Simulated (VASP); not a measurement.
These are PBE0 hybrid, VASP's PBE PAW potentials (set 64) (plane waves; VASP) values and carry that method's errors.

A VASP calculation is set up with these files.

**POSCAR**
```
InP
1
    0.0000000000     2.9115330000     2.9115330000
    2.9115330000     0.0000000000     2.9115330000
    2.9115330000     2.9115330000     0.0000000000
In P
1 1
Direct
  0.0000000000   0.0000000000   0.0000000000
  0.2500000000   0.2500000000   0.2500000000
```

File KPOINTS:
```
Automatic mesh
0
Gamma
8 8 8
0 0 0
```

INCAR:
```
SYSTEM=InP
PREC=Accurate; ENCUT=300; LREAL=F
LASPH=T; ISYM=3
EDIFF=1E-6; NELM=100; ALGO=Normal
LMAXMIX=4
ISMEAR=0; SIGMA=0.02
GGA=PE; LHFCALC=T; AEXX=0.25
HFRCUT=-1; PRECFOCK=Fast
ISIF=2
LWAVE=F; LCHARG=F
```

POTCAR, in this order: In_d P (PBE.64 set). Program: vasp_std.

The run wrote:

OUTCAR:
```
 ion  position               nearest neighbor table
   1  0.000  0.000  0.000-   2 2.52   2 2.52   2 2.52   2 2.52
   2  0.250  0.250  0.250-   1 2.52   1 2.52   1 2.52   1 2.52
  LATTYP: Found a face centered cubic cell.
 ALAT       =     5.8230660000
 Subroutine PRICEL returns:
 Original cell was already a primitive cell.
 Subroutine GETGRP returns: Found 24 space group operations
The static configuration has the point symmetry T_d .
The dynamic configuration has the point symmetry T_d .
 Subroutine INISYM returns: Found 24 space group operations
 Subroutine IBZKPT returns following result:
 Found     29 irreducible k-points:

 Following reciprocal coordinates:
            Coordinates               Weight
  0.000000  0.000000  0.000000      1.000000
  0.125000  0.000000  0.000000      8.000000
  0.250000  0.000000  0.000000      8.000000
  0.375000  0.000000  0.000000      8.000000
  0.500000  0.000000  0.000000      4.000000
  0.125000  0.125000  0.000000      6.000000
  0.250000  0.125000  0.000000     24.000000
  0.375000  0.125000  0.000000     24.000000
  0.500000  0.125000  0.000000     24.000000
...
```

File OSZICAR:
```
       N       E                     dE             d eps       ncg     rms          rms(c)
DAV:   1    -0.108436803176E+04   -0.10844E+04   -0.68144E+03   759   0.112E+03
DAV:   2    -0.118101269957E+04   -0.96645E+02   -0.94524E+02   809   0.284E+02
DAV:   3    -0.118763840062E+04   -0.66257E+01   -0.65879E+01   959   0.814E+01
DAV:   4    -0.118778952018E+04   -0.15112E+00   -0.15105E+00   929   0.137E+01
DAV:   5    -0.113279584420E+02    0.11765E+04   -0.75742E+00   924   0.586E+01    0.791E+00
DAV:   6    -0.108819221946E+02    0.44604E+00   -0.88504E-01   900   0.100E+01    0.687E+00
DAV:   7    -0.108644891087E+02    0.17433E-01   -0.39064E-01   920   0.504E+00    0.519E+00
DAV:   8    -0.108734853617E+02   -0.89963E-02   -0.44251E-02   937   0.134E+00    0.323E+00
DAV:   9    -0.108695136725E+02    0.39717E-02   -0.23805E-03  1090   0.476E-01    0.186E+00
DAV:  10    -0.108680296162E+02    0.14841E-02   -0.17274E-03   862   0.272E-01    0.106E+00
DAV:  11    -0.108678431915E+02    0.18642E-03   -0.65185E-04   909   0.161E-01    0.622E-01
DAV:  12    -0.108678354421E+02    0.77494E-05   -0.13495E-04   949   0.119E-01    0.379E-01
DAV:  13    -0.108678519823E+02   -0.16540E-04   -0.45340E-05   889   0.725E-02    0.234E-01
DAV:  14    -0.108678713156E+02   -0.19333E-04   -0.20333E-05   914   0.390E-02    0.145E-01
DAV:  15    -0.108678850542E+02   -0.13739E-04   -0.79450E-06   899   0.200E-02    0.894E-02
DAV:  16    -0.108678931478E+02   -0.80936E-05   -0.32554E-06   884   0.118E-02    0.553E-02
DAV:  17    -0.108678975771E+02   -0.44293E-05   -0.14745E-06   852   0.793E-03    0.344E-02
DAV:  18    -0.108678999391E+02   -0.23620E-05   -0.66673E-07   652   0.538E-03    0.214E-02
DAV:  19    -0.108679011675E+02   -0.12285E-05   -0.35570E-07   562   0.424E-03    0.134E-02
DAV:  20    -0.108679018090E+02   -0.64148E-06   -0.16797E-07   447   0.306E-03
   1 F= -.10867902E+02 E0= -.10867902E+02  d E =-.422116E-33
```

OUTCAR:
```
------------------------ aborting loop because EDIFF is reached ----------------------------------------
  FORCE on cell =-STRESS in cart. coord.  units (eV):
  Direction    XX          YY          ZZ          XY          YZ          ZX
  --------------------------------------------------------------------------------------
  Total        0.7399542      0.7399542      0.7399542      0.0000000      0.0000000     -0.0000000
  in kB       24.0170841     24.0170841     24.0170841      0.0000000      0.0000000     -0.0000000
  external PRESSURE =      24.0170841 kB  Pullay stress =       0.0000000 kB
  volume of cell :       49.36
      direct lattice vectors                 reciprocal lattice vectors
     0.000000000  2.911533000  2.911533000    -0.171730837  0.171730837  0.171730837
     2.911533000  0.000000000  2.911533000     0.171730837 -0.171730837  0.171730837
     2.911533000  2.911533000  0.000000000     0.171730837  0.171730837 -0.171730837
  FREE ENERGIE OF THE ION-ELECTRON SYSTEM (eV)
  ---------------------------------------------------
  free  energy   TOTEN  =       -10.8679018090 eV

  energy  without entropy=      -10.8679018090  energy(sigma->0) =      -10.86790181

  exchange ACFDT corr.  =         0.00000000  see jH, gK, PRB 81, 115126
```
(Selected blocks of OUTCAR.)

At this cut-off the stress carries a Pulay error, which pulls relaxed volumes low.

The structure comes from a computed database's InP entry; how it stands against other phases isn't given here. The cell was rescaled from that entry and not relaxed at this level; the positive pressure of 24 kB shows that it is compressed. The run is one of a series of settings (KPOINTS 8×8×8 Γ-centred mesh against the base run), some of them coarse on purpose.
